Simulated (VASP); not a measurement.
Given:

```
CELL_PARAMETERS angstrom
     -1.60500     1.60500     3.92500
      1.60500    -1.60500     3.92500
      1.60500     1.60500    -3.92500
ATOMIC_POSITIONS crystal
  Si 0.67130 0.66780 0.01224
  Si 0.32910 0.33138 0.99540
  Mo 0.99960 0.00082 0.99236
```

Computed with PBE GGA, VASP's PBE PAW potentials (set 64) (plane waves; VASP 6.6.1). Numerical set-up: 300 eV cut-off, 8×8×10 Γ-centred mesh, Gaussian smearing of 0.27 eV, potentials Si Mo_sv.

At this cut-off the stress carries a Pulay error, which pulls relaxed volumes low.

### Question
Estimate the energy per atom (σ→0), pressure, largest force, band gap (on the k-mesh) with the smallest direct gap where there is one.

### Answer

band gap (on the k-mesh): none (metal, semimetal or under 0.01 eV)
energy per atom (σ→0): -7.739 eV/atom
pressure: 1.67 GPa
largest force: 0.01356 Ha/bohr

The structure is a typed MoSi2 crystal. The cell was not relaxed at this level, atoms are displaced from their ideal sites.
